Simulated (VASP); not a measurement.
Output of a VASP run:

### OUTCAR
```
 ion  position               nearest neighbor table
   1  0.333  0.667  0.625-   3 2.57   3 2.57   3 2.57   6 2.57   6 2.57   6 2.57
   2  0.667  0.333  0.125-   4 2.57   4 2.57   4 2.57   5 2.57   5 2.57   5 2.57
   3  0.667  0.333  0.747-   1 2.57   1 2.57   1 2.57
   4  0.333  0.667  0.247-   2 2.57   2 2.57   2 2.57
   5  0.000  0.000  0.003-   2 2.57   2 2.57   2 2.57
   6  0.000  0.000  0.503-   1 2.57   1 2.57   1 2.57
  LATTYP: Found a hexagonal cell.
 ALAT       =     3.6495084630
 C/A-ratio  =     3.3080781747
 Subroutine PRICEL returns:
 Original cell was already a primitive cell.
 Subroutine GETGRP returns: Found 12 space group operations
The static configuration has the point symmetry C_3v.
 The point group associated with its full space group is C_6v.
The dynamic configuration has the point symmetry C_3v.
 Subroutine INISYM returns: Found 12 space group operations
 Subroutine IBZKPT returns following result:
 Found     20 irreducible k-points:

 Following reciprocal coordinates:
            Coordinates               Weight
  0.000000  0.000000  0.000000      1.000000
  0.125000  0.000000  0.000000      6.000000
  0.250000  0.000000  0.000000      6.000000
  0.375000  0.000000  0.000000      6.000000
  0.500000  0.000000  0.000000      3.000000
  0.125000  0.125000  0.000000      6.000000
  0.250000  0.125000  0.000000     12.000000
  0.375000  0.125000  0.000000     12.000000
  0.250000  0.250000  0.000000      6.000000
  0.375000  0.250000  0.000000      6.000000
  0.000000  0.000000  0.500000      1.000000
  0.125000  0.000000  0.500000      6.000000
  0.250000  0.000000  0.500000      6.000000
  0.375000  0.000000  0.500000      6.000000
  0.500000  0.000000  0.500000      3.000000
  0.125000  0.125000  0.500000      6.000000
  0.250000  0.125000  0.500000     12.000000
  0.375000  0.125000  0.500000     12.000000
  0.250000  0.250000  0.500000      6.000000
  0.375000  0.250000  0.500000      6.000000
   k-points           NKPTS =     20   k-points in BZ     NKDIM =     20   number of bands    NBANDS=     31
   number of dos      NEDOS =    601   number of ions     NIONS =      6
   total plane-waves  NPLWV =  46080
   dimension x,y,z NGX =    24 NGY =   24 NGZ =   80
   dimension x,y,z NGXF=    48 NGYF=   48 NGZF=  160
   ions per type =               2   4
   PREC   = accura    normal or accurate (medium, high low for compatibility)
   ISTART =      0    job   : 0-new  1-cont  2-samecut
   ICHARG =      2    charge: 1-file 2-atom 10-const
   ISPIN  =      1    spin polarized calculation?
   LNONCOLLINEAR =      F non collinear calculations
   LSORBIT =      F    spin-orbit coupling
   INIWAV =      1    electr: 0-lowe 1-rand  2-diag
   ENCUT  =  400.0 eV  29.40 Ry    5.42 a.u.   5.95  5.95 19.69*2*pi/ulx,y,z
   NELM   =    100;   NELMIN=  2; NELMDL= -5     # of ELM steps
   EDIFF  = 0.1E-06   stopping-criterion for ELM
   LREAL  =      F    real-space projection
   NLSPLINE    = F    spline interpolate recip. space projectors
   LMAXMIX     =    4 max onsite mixed and CHGCAR
   VOSKOWN=      0    Vosko Wilk Nusair interpolation
   EDIFFG = 0.1E-05   stopping-criterion for IOM
   NSW    =      0    number of steps for IOM
   NBLOCK =      1;   KBLOCK =      1    inner block; outer block
   IBRION =     -1    ionic relax: 0-MD 1-quasi-New 2-CG
   NFREE  =      0    steps in history (QN), initial steepest desc. (CG)
   ISIF   =      2    stress and relaxation
   ISYM   =      2    0-nonsym 1-usesym 2-fastsym
   TEIN   =    0.0    initial temperature
   TEBEG  =    0.0;   TEEND  =   0.0 temperature during run
   SMASS  =  -3.00    Nose mass-parameter (am)
   PSTRESS=    0.0 pullay stress
   NELECT =      52.0000    total number of electrons
   EFERMI =   0.00;   METHOD = LEGACY
   ISMEAR =    -5;   SIGMA  =   0.20  broadening in eV -4-tet -1-fermi 0-gaus
   IALGO  =     38    algorithm
   LDIAG  =      T    sub-space diagonalisation (order eigenvalues)
   IMIX   =      4    mixing-type and parameters
     AMIX     =   0.40;   BMIX     =  1.00
...
```

File OSZICAR:
```
       N       E                     dE             d eps       ncg     rms          rms(c)
DAV:   1     0.473045208445E+03    0.47305E+03   -0.21043E+04  1268   0.174E+03
DAV:   2     0.419087115009E+02   -0.43114E+03   -0.42198E+03  1300   0.476E+02
DAV:   3    -0.260462432546E+02   -0.67955E+02   -0.67045E+02  1534   0.170E+02
DAV:   4    -0.293501864920E+02   -0.33039E+01   -0.32825E+01  1494   0.405E+01
DAV:   5    -0.294556451169E+02   -0.10546E+00   -0.10541E+00  1798   0.726E+00    0.120E+01
DAV:   6    -0.286134112172E+02    0.84223E+00   -0.18132E+00  1761   0.132E+01    0.828E+00
DAV:   7    -0.285583071854E+02    0.55104E-01   -0.75486E-01  1668   0.540E+00    0.110E+00
DAV:   8    -0.285404951081E+02    0.17812E-01   -0.12194E-01  1752   0.309E+00    0.938E-01
DAV:   9    -0.285407574624E+02   -0.26235E-03   -0.65351E-03  1579   0.460E-01    0.257E-01
DAV:  10    -0.285407535767E+02    0.38857E-05   -0.87920E-04  1823   0.273E-01    0.174E-01
DAV:  11    -0.285407909506E+02   -0.37374E-04   -0.24741E-04  1526   0.912E-02    0.341E-02
DAV:  12    -0.285407951513E+02   -0.42008E-05   -0.12748E-05  1668   0.229E-02    0.147E-02
DAV:  13    -0.285407972960E+02   -0.21447E-05   -0.80677E-06  1700   0.212E-02    0.663E-03
DAV:  14    -0.285407974829E+02   -0.18681E-06   -0.52624E-07  1346   0.553E-03    0.513E-03
DAV:  15    -0.285407976324E+02   -0.14956E-06   -0.10717E-07  1005   0.225E-03    0.395E-03
DAV:  16    -0.285407976886E+02   -0.56179E-07   -0.97619E-08  1005   0.177E-03
   1 F= -.28540798E+02 E0= -.28540798E+02  d E =0.000000E+00
```

**OUTCAR**
```
------------------------ aborting loop because EDIFF is reached ----------------------------------------
  FORCE on cell =-STRESS in cart. coord.  units (eV):
  Direction    XX          YY          ZZ          XY          YZ          ZX
  --------------------------------------------------------------------------------------
  Total        0.0173994      0.0173994     -0.0255158      0.0000000     -0.0000000      0.0000000
  in kB        0.2001864      0.2001864     -0.2935695      0.0000000     -0.0000000      0.0000000
  external PRESSURE =       0.0356011 kB  Pullay stress =       0.0000000 kB
  volume of cell :      139.25
      direct lattice vectors                 reciprocal lattice vectors
     3.649508463  0.000000000  0.000000000     0.274009503  0.158199484  0.000000000
    -1.824754232  3.160566570  0.000000000     0.000000000  0.316398968  0.000000000
     0.000000000  0.000000000 12.072859295     0.000000000  0.000000000  0.082830420
  FREE ENERGIE OF THE ION-ELECTRON SYSTEM (eV)
  ---------------------------------------------------
  free  energy   TOTEN  =       -28.5407976886 eV

  energy  without entropy=      -28.5407976886  energy(sigma->0) =      -28.54079769

 total charge

# of ion       s       p       d       tot
------------------------------------------
    1        1.021   1.057  10.148  12.226
    2        1.021   1.057  10.148  12.226
    3        1.360   2.313   0.000   3.673
    4        1.360   2.313   0.000   3.673
    5        1.360   2.313   0.000   3.673
    6        1.360   2.313   0.000   3.673
--------------------------------------------------
tot          7.483  11.365  20.296  39.144
```
(Selected blocks of OUTCAR.)

**POSCAR**
```
SnS2
1
    3.6495084630     0.0000000000     0.0000000000
   -1.8247542315     3.1605665701     0.0000000000
    0.0000000000     0.0000000000    12.0728592948
Sn S
2 4
Direct
  0.3333330000   0.6666670000   0.6250193477
  0.6666670000   0.3333330000   0.1250193477
  0.6666670000   0.3333330000   0.7471690451
  0.3333330000   0.6666670000   0.2471690451
  0.0000000000   0.0000000000   0.0028116072
  0.0000000000   0.0000000000   0.5028116072
```

Problem. Reconstruct the remaining input files.

Solution. One answer among several that fit: the input of the run itself, PBEsol GGA, plane waves, VASP's PBE PAW potentials (set 64).

### KPOINTS
```
Automatic mesh
0
Gamma
8 8 2
0 0 0
```

### INCAR
```
SYSTEM = SnS2
PREC = Accurate; ENCUT = 400; LREAL = .False.
LASPH = .True.
EDIFF = 1E-7; NELM = 100; ALGO = Normal
LMAXMIX = 4
ISMEAR = -5
GGA = PS
ISIF = 2
LWAVE = .False.; LCHARG = .True.; LORBIT = 11
NEDOS = 601
LEFG = .True.
```

POTCAR, in this order: Sn_d S (PBE.64 set). Program: vasp_std.

Without a dispersion term in the relaxation, distances and binding between the weakly bound layers, chains or molecules are unreliable, and so is what depends on them.

The structure comes from a computed database's SnS2 entry (P6_3mc); how it stands against other phases isn't given here. It was relaxed first.
